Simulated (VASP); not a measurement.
# Na2Ti2Sb2O (P1) in VASP: density of states with PBE+U

Aim: the density of states of Na2Ti2Sb2O with PBE+U.

Everything below comes from runs of VASP 6.6.1. Logs are shortened: lines on timing, memory, paths and dates and some standing lists are left out, and cuts for length are marked.

### 1 The structure

The typed cell holds 7 atoms: a = 4.279 Å, b = 4.274 Å, c = 8.453 Å, α = 75.37°, β = 80.90°, γ = 90.59°.

The cell was built by a generator and needn't be a form met in nature.

### 2 Density of states, PBE+U, collinear spin, typed start

The input, POSCAR:

```
Na2Ti2Sb2O
1.0
   -0.0219270000      4.2742330000      0.2012140000
    4.2739750000     -0.0219270000     -0.0045520000
    2.1351000000      1.7249960000     -7.9945990000
Sb Na Ti O
2 2 2 1
Direct
    0.1156070000      0.1186120000      0.7667070000
    0.8566360000      0.8776940000      0.2353440000
    0.3339950000      0.3270220000      0.3503570000
    0.6793050000      0.7040460000      0.6325860000
    0.5046070000      0.0058830000      0.9913490000
    0.9988350000      0.5031540000      0.0165220000
    0.4767820000      0.5477980000      0.9981740000
```

The input, INCAR.step1:

```
SYSTEM = Na2Ti2Sb2O
ALGO = Normal ; EDIFF = 1E-6
ENCUT = 520 ; GGA = PE
ISIF = 2 ; ISMEAR = -1
ISPIN = 2 ; LASPH = .True.
LCHARG = .True. ; LDAU = .True.
LDAUJ = 0 0 0 0 ; LDAUL = -1 -1 2 -1
LDAUPRINT = 1 ; LDAUTYPE = 2
LDAUU = 0 0 6.55 0 ; LMAXMIX = 4
LREAL = .False. ; LWAVE = .False.
MAGMOM = 0 0 0 0 1 -1 0 ; NBANDS = 40
NELECT = 55.0 ; NELM = 150
PREC = Accurate ; SIGMA = 0.1
```

The input, KPOINTS.step1:

```
Automatic mesh
0
Gamma
  4 4 3
  0 0 0.5
```

The input, INCAR.step2:

```
SYSTEM = Na2Ti2Sb2O
ALGO = Normal ; EDIFF = 1E-6
ENCUT = 520 ; GGA = PE
ICHARG = 11 ; ISIF = 2
ISMEAR = -5 ; ISPIN = 2
LASPH = .True. ; LCHARG = .False.
LDAU = .True. ; LDAUJ = 0 0 0 0
LDAUL = -1 -1 2 -1 ; LDAUPRINT = 1
LDAUTYPE = 2 ; LDAUU = 0 0 6.55 0
LMAXMIX = 4 ; LORBIT = 11
LREAL = .False. ; LWAVE = .False.
MAGMOM = 0 0 0 0 1 -1 0 ; NBANDS = 40
NEDOS = 2001 ; NELECT = 55.0
NELM = 150 ; PREC = Accurate
SIGMA = 0.1
```

The input, KPOINTS.step2:

```
k-points
0
Gamma
  6 6 5
  0 0 0
```

Potentials or basis: VASP PAW PBE potentials, release 64 (Sb, Na_pv, Ti_sv, O).

On the command line:

```sh
$ cat potpaw_PBE.64/Sb/POTCAR potpaw_PBE.64/Na_pv/POTCAR potpaw_PBE.64/Ti_sv/POTCAR potpaw_PBE.64/O/POTCAR > POTCAR
$ cp INCAR.step1 INCAR
$ cp KPOINTS.step1 KPOINTS
$ mpirun -np 1 vasp_std > vasp.out
$ cp INCAR.step2 INCAR
$ cp KPOINTS.step2 KPOINTS
$ mpirun -np 1 vasp_std > vasp.out
```

OUTCAR:

```text
SYSTEM = Na2Ti2Sb2O
   EDIFF = 1E-6
   ENCUT = 520
   GGA = PE
   ICHARG = 11
   ISIF = 2
   ISMEAR = -5
   ISPIN = 2
   LASPH = .True.
   LORBIT = 11
   LREAL = .False.
   NELECT = 55.0
   NELM = 150
   PREC = Accurate

 ion  position               nearest neighbor table
   1  0.116  0.119  0.767-   5 2.68   6 2.91   5 2.94   6 2.97   4 3.09   4 3.22   4 3.24
   2  0.857  0.878  0.235-   5 2.69   6 2.74   6 2.84   3 3.09   5 3.14   3 3.16   3 3.20   3 3.21
                             4 3.21
   3  0.334  0.327  0.350-   2 3.09   2 3.16   2 3.20   2 3.21
   4  0.679  0.704  0.633-   1 3.09   2 3.21   1 3.22   1 3.24
   5  0.505  0.006  0.991-   7 1.95   7 2.34   1 2.68   2 2.69   1 2.94   2 3.14
   6  0.999  0.503  0.017-   7 2.03   7 2.27   2 2.74   2 2.84   1 2.91   1 2.97
   7  0.477  0.548  0.998-   5 1.95   6 2.03   6 2.27   5 2.34

  LATTYP: Found a triclinic cell.
 ALAT       =    10.3905294906
 B/A-ratio  =     1.5596647756
 C/A-ratio  =     0.4113393523
 COS(alpha) =     0.0024378008
 COS(beta)  =     0.6167894703
 COS(gamma) =     0.7614818931

  Lattice vectors:

 A1 = (  -6.4090750000,  -1.7030690000,   7.9991510000)
 A2 = (  -0.0181520000,   0.8023140000,  16.1858600000)
 A3 = (  -4.2739750000,   0.0219270000,   0.0045520000)

Analysis of symmetry for initial positions (statically):
=====================================================================
 Subroutine PRICEL returns:
 Original cell was already a primitive cell.

 Routine SETGRP: Setting up the symmetry group for a
 triclinic supercell.

 Subroutine GETGRP returns: Found  1 space group operations
 (whereof  1 operations were pure point group operations)
 out of a pool of  2 trial point group operations.

The static configuration has the point symmetry C_1 .

Analysis of symmetry for dynamics (positions and initial velocities):
=====================================================================
 Subroutine PRICEL returns:
 Original cell was already a primitive cell.

 Routine SETGRP: Setting up the symmetry group for a
 triclinic supercell.

 Subroutine GETGRP returns: Found  1 space group operations
 (whereof  1 operations were pure point group operations)
 out of a pool of  2 trial point group operations.

The dynamic configuration has the point symmetry C_1 .

Analysis of structural, dynamic, and magnetic symmetry:
=====================================================================
 Subroutine PRICEL returns:
 Original cell was already a primitive cell.

 Routine SETGRP: Setting up the symmetry group for a
 triclinic supercell.

 Subroutine GETGRP returns: Found  1 space group operations
 (whereof  1 operations were pure point group operations)
 out of a pool of  2 trial point group operations.

The overall configuration has the point symmetry C_1 .

 Subroutine INISYM returns: Found  1 space group operations
 (whereof  1 operations are pure point group operations),
 and found     1 'primitive' translations

----------------------------------------------------------------------------------------

                                     Primitive cell

  volume of cell :     147.4924

  direct lattice vectors                    reciprocal lattice vectors
    -0.021927000  4.274233000  0.201214000     0.001241757  0.231598378  0.050303655
     4.273975000 -0.021927000 -0.004552000     0.234031554 -0.001724255  0.062130250
     2.135100000  1.724996000 -7.994599000    -0.000102000  0.005830022 -0.123853744

  length of vectors
[... 152 lines left out ...]
 -0.0046  0.0002 -0.0010  0.0450  0.0029
  0.0036  0.0214 -0.0465  0.0029  0.1356

 occupancies and eigenvectors

  o =  0.0363  v =  0.0000  0.0000  0.0000  0.0000  0.0000  0.0077  0.0305  0.9068 -0.0347  0.4189      0.0000  0.0000  0.0000  0.0000  0.0000  0.0000  0.0000  0.0000  0.0000  0.0000
  o =  0.0445  v =  0.0000  0.0000  0.0000  0.0000  0.0000 -0.0833 -0.0065 -0.0437 -0.9954  0.0142      0.0000  0.0000  0.0000  0.0000  0.0000  0.0000  0.0000  0.0000  0.0000  0.0000
  o =  0.0548  v = -0.1563  0.0016 -0.0359 -0.9868  0.0239  0.0000  0.0000  0.0000  0.0000  0.0000      0.0000  0.0000  0.0000  0.0000  0.0000  0.0000  0.0000  0.0000  0.0000  0.0000
  o =  0.0971  v =  0.9836 -0.0143  0.0271 -0.1588 -0.0804  0.0000  0.0000  0.0000  0.0000  0.0000      0.0000  0.0000  0.0000  0.0000  0.0000  0.0000  0.0000  0.0000  0.0000  0.0000
  o =  0.1013  v =  0.0000  0.0000  0.0000  0.0000  0.0000  0.9921  0.0329  0.0252 -0.0856 -0.0823      0.0000  0.0000  0.0000  0.0000  0.0000  0.0000  0.0000  0.0000  0.0000  0.0000
  o =  0.1263  v =  0.0000  0.0000  0.0000  0.0000  0.0000 -0.0808  0.7808  0.2379 -0.0169 -0.5717      0.0000  0.0000  0.0000  0.0000  0.0000  0.0000  0.0000  0.0000  0.0000  0.0000
  o =  0.1469  v =  0.0560 -0.6684 -0.3776  0.0192  0.6381  0.0000  0.0000  0.0000  0.0000  0.0000      0.0000  0.0000  0.0000  0.0000  0.0000  0.0000  0.0000  0.0000  0.0000  0.0000
  o =  0.1779  v =  0.0000  0.0000  0.0000  0.0000  0.0000 -0.0476 -0.6231  0.3443 -0.0171 -0.7005      0.0000  0.0000  0.0000  0.0000  0.0000  0.0000  0.0000  0.0000  0.0000  0.0000
  o =  0.2030  v = -0.0701 -0.7428  0.2962 -0.0153 -0.5961  0.0000  0.0000  0.0000  0.0000  0.0000      0.0000  0.0000  0.0000  0.0000  0.0000  0.0000  0.0000  0.0000  0.0000  0.0000
  o =  0.8369  v =  0.0111 -0.0364  0.8762 -0.0220  0.4800  0.0000  0.0000  0.0000  0.0000  0.0000      0.0000  0.0000  0.0000  0.0000  0.0000  0.0000  0.0000  0.0000  0.0000  0.0000

atom =   6  type =  3  l = 2

 onsite density matrix

spin component  1

  0.0391  0.0001 -0.0018  0.0028 -0.0023
  0.0001  0.0263 -0.0031 -0.0007 -0.0066
 -0.0018 -0.0031  0.0328 -0.0013  0.0323
  0.0028 -0.0007 -0.0013  0.0855 -0.0014
 -0.0023 -0.0066  0.0323 -0.0014  0.0713

spin component  2

  0.7232 -0.0048  0.0022 -0.0338  0.0038
 -0.0048  0.0345 -0.0197 -0.0010 -0.0018
  0.0022 -0.0197  0.6851  0.0051 -0.2392
 -0.0338 -0.0010  0.0051  0.1155 -0.0046
  0.0038 -0.0018 -0.2392 -0.0046  0.2111

 occupancies and eigenvectors

  o =  0.0144  v = -0.0179  0.0509 -0.8661 -0.0048  0.4970  0.0000  0.0000  0.0000  0.0000  0.0000      0.0000  0.0000  0.0000  0.0000  0.0000  0.0000  0.0000  0.0000  0.0000  0.0000
  o =  0.0255  v =  0.0119  0.9920  0.1004  0.0153  0.0739  0.0000  0.0000  0.0000  0.0000  0.0000      0.0000  0.0000  0.0000  0.0000  0.0000  0.0000  0.0000  0.0000  0.0000  0.0000
  o =  0.0330  v =  0.0000  0.0000  0.0000  0.0000  0.0000 -0.0070 -0.9927 -0.0661 -0.0168 -0.0990      0.0000  0.0000  0.0000  0.0000  0.0000  0.0000  0.0000  0.0000  0.0000  0.0000
  o =  0.0388  v = -0.9966  0.0161 -0.0097  0.0587 -0.0538  0.0000  0.0000  0.0000  0.0000  0.0000      0.0000  0.0000  0.0000  0.0000  0.0000  0.0000  0.0000  0.0000  0.0000  0.0000
  o =  0.0850  v = -0.0379  0.0518 -0.1541 -0.9441 -0.2843  0.0000  0.0000  0.0000  0.0000  0.0000      0.0000  0.0000  0.0000  0.0000  0.0000  0.0000  0.0000  0.0000  0.0000  0.0000
  o =  0.0914  v = -0.0692 -0.1019  0.4648 -0.3241  0.8147  0.0000  0.0000  0.0000  0.0000  0.0000      0.0000  0.0000  0.0000  0.0000  0.0000  0.0000  0.0000  0.0000  0.0000  0.0000
  o =  0.1110  v =  0.0000  0.0000  0.0000  0.0000  0.0000  0.0263 -0.1040  0.2995  0.5923  0.7403      0.0000  0.0000  0.0000  0.0000  0.0000  0.0000  0.0000  0.0000  0.0000  0.0000
  o =  0.1150  v =  0.0000  0.0000  0.0000  0.0000  0.0000 -0.0493 -0.0557  0.2331 -0.8036  0.5425      0.0000  0.0000  0.0000  0.0000  0.0000  0.0000  0.0000  0.0000  0.0000  0.0000
  o =  0.7251  v =  0.0000  0.0000  0.0000  0.0000  0.0000 -0.9984  0.0068  0.0020  0.0554 -0.0088      0.0000  0.0000  0.0000  0.0000  0.0000  0.0000  0.0000  0.0000  0.0000  0.0000
  o =  0.7853  v =  0.0000  0.0000  0.0000  0.0000  0.0000  0.0056 -0.0233  0.9228  0.0094 -0.3844      0.0000  0.0000  0.0000  0.0000  0.0000  0.0000  0.0000  0.0000  0.0000  0.0000

 BZINTS: Fermi energy:   18.776160;   55.000000 electrons
         Band energy:-0.623489E+02;  BLOECHL correction:   -0.167571

 number of electron      55.0000000 magnetization      -0.9311269

 Free energy of the ion-electron system (eV)
  ---------------------------------------------------
  ext. energy  EPLUGINS =         0.00000000
  ---------------------------------------------------
  free energy    TOTEN  =       669.16867789 eV

  energy without entropy =      669.16867789  energy(sigma->0) =      669.16867789

 number of electron      55.0000000 magnetization      -0.9311269

 Free energy of the ion-electron system (eV)
  ---------------------------------------------------
  ext. energy  EPLUGINS =         0.00000000
  ---------------------------------------------------
  free energy    TOTEN  =       -24.70566923 eV

  energy without entropy =      -24.70566923  energy(sigma->0) =      -24.70566923

 E-fermi :   6.4261     XC(G=0):  -9.6034

 val. band max:        6.4486705988   @ k =   0.0000   0.5000   0.4000
 cond. band min:       6.4131392944   @ k =   0.0000  -0.0000   0.4000
 fundamental gap:     -0.0355313044
 Fermi energy:         6.4260545983

 spin component 1

 k-point     1 :       0.0000    0.0000    0.0000
  band No.  band energies     occupation
      1     -53.1596      1.00000
      2     -50.2465      1.00000
      3     -29.6660      1.00000
      4     -29.3353      1.00000
      5     -29.2329      1.00000
      6     -26.9835      1.00000
[... 2009 lines left out ...]
     38      10.4859      0.00000
     39      11.0816      0.00000

 [... further k-points ...]

 [bands above 39 left out]

------------------------ aborting loop because EDIFF is reached ----------------------------------------

  FORCE on cell =-STRESS in cart. coord.  units (eV):
  Direction    XX          YY          ZZ          XY          YZ          ZX
  --------------------------------------------------------------------------------------
  -------------------------------------------------------------------------------------
  Total       16.6481995     19.3335041     15.3687561      0.6737128     -4.8227142     -0.3324958
  in kB      180.8457272    210.0156004    166.9474153      7.3183943    -52.3880833     -3.6118289
  external PRESSURE =     185.9362476 kB  Pullay stress =       0.0000000 kB

 VOLUME and BASIS-vectors are now :
 -----------------------------------------------------------------------------
  energy-cutoff  :      520.00
  volume of cell :      147.49
      direct lattice vectors                 reciprocal lattice vectors
    -0.021927000  4.274233000  0.201214000     0.001241757  0.231598378  0.050303655
     4.273975000 -0.021927000 -0.004552000     0.234031554 -0.001724255  0.062130250
     2.135100000  1.724996000 -7.994599000    -0.000102000  0.005830022 -0.123853744

 POSITION                                       TOTAL-FORCE (eV/Angst)
 -----------------------------------------------------------------------------------
      2.14141      1.81410     -6.10679         0.521349     -1.139102      1.927780
      4.23494      4.04818     -1.71311         0.712657      1.218071     -2.377155
      2.13841      2.02477     -2.73525        -0.032337     -0.100661     -0.187041
      4.34481      3.97928     -4.92379        -0.123720     -0.049955     -0.076135
      2.13071      3.86675     -7.82393         1.079112     -0.120581     -0.174295
      2.16384      4.28672      0.06660        -0.424751     -1.377298      0.949312
      4.46202      3.74771     -7.88656        -1.732310      1.569526     -0.062467
 -----------------------------------------------------------------------------------
    total drift:                               -0.007353     -0.001479     -0.003490

  FREE ENERGIE OF THE ION-ELECTRON SYSTEM (eV)
  ---------------------------------------------------
  free  energy   TOTEN  =       -24.7056692337 eV

  energy  without entropy=      -24.7056692337  energy(sigma->0) =      -24.70566923

 total charge

# of ion       s       p       d       tot
------------------------------------------
    1        1.116   1.538   0.016   2.670
    2        1.115   1.562   0.019   2.696
    3        0.072   5.993   0.000   6.065
    4        0.072   5.991   0.000   6.063
    5        2.198   6.165   1.789  10.153
    6        2.170   6.131   2.008  10.308
    7        1.563   3.522   0.000   5.084
--------------------------------------------------
tot          8.306  30.901   3.832  43.039

 magnetization (x)

# of ion       s       p       d       tot
------------------------------------------
    1       -0.001  -0.007  -0.001  -0.009
    2        0.001  -0.005  -0.004  -0.007
    3       -0.000  -0.001   0.000  -0.001
    4       -0.001  -0.001   0.000  -0.002
    5        0.016   0.011   0.827   0.853
    6       -0.020  -0.018  -1.517  -1.556
    7       -0.001  -0.031   0.000  -0.032
--------------------------------------------------
tot         -0.008  -0.052  -0.694  -0.755
```

Wall time 7.3 min (1 thread of Intel Xeon 6975P-C (Granite Rapids), shared host); peak memory 0.86 GiB.

What came out:

```
Net moment                                            : -0.93 μB per cell
Site moments                                          : Sb -0.01; Na -0.00; Ti +0.85, -1.56; O -0.03 μB
Valence electrons inside the program's atomic spheres : Sb 2.67, 2.70; Na 6.07, 6.06; Ti 10.15, 10.31; O 5.08
```

States per cell in windows of 1 eV (zero at the Fermi level; states under -8 eV left out):
```
from (eV)    up  down  Ti5_d_up  Ti6_d_down  Ti5_d_down  Ti6_d_up  O7_p_up  O7_p_down
     -8.0  0.07  0.27      0.01        0.02        0.02      0.00     0.03       0.12
     -7.0  1.46  1.53      0.08        0.08        0.06      0.04     0.73       0.76
     -6.0  1.59  1.20      0.08        0.03        0.03      0.03     0.75       0.57
     -5.0  0.99  1.01      0.34        0.12        0.03      0.01     0.03       0.04
     -4.0  1.94  1.79      0.33        0.16        0.07      0.03     0.07       0.08
     -3.0  2.31  2.31      0.33        0.44        0.13      0.06     0.07       0.07
     -2.0  1.66  2.62      0.13        0.84        0.12      0.06     0.05       0.10
     -1.0  0.01  0.30      0.00        0.07        0.01      0.00     0.00       0.01
      0.0  1.10  0.20      0.50        0.02        0.04      0.08     0.03       0.00
      1.0  2.61  3.07      1.05        0.33        0.98      0.13     0.07       0.08
      2.0  2.44  3.52      0.56        0.65        1.30      0.43     0.03       0.06
      3.0  2.80  2.53      0.35        0.58        0.52      0.71     0.07       0.04
      4.0  2.60  2.08      0.27        0.40        0.31      0.86     0.07       0.05
      5.0  1.44  0.61      0.10        0.10        0.07      0.42     0.03       0.02
      6.0  0.00  0.00      0.00        0.00        0.00      0.00     0.00       0.00
      7.0  0.00  0.00      0.00        0.00        0.00      0.00     0.00       0.00
```

Eigenvalues of the final occupation matrices:
```
    site  spin  trace               eigenvalues
site 5 d     1   1.34  0.05 0.10 0.15 0.20 0.84
site 5 d     2   0.49  0.04 0.04 0.10 0.13 0.18
site 6 d     1   0.26  0.01 0.03 0.04 0.09 0.09
site 6 d     2   1.77  0.03 0.11 0.11 0.73 0.79
```

Caveat: the k mesh is coarse (spacing up to 0.38 Å⁻¹), so the values aren't converged; the cell carries a net charge on a neutralising background, which shifts energy and pressure; the cell is charged against a uniform background, so pressure and absolute levels hang on convention; tetrahedron occupations give inexact forces and stress in metals.
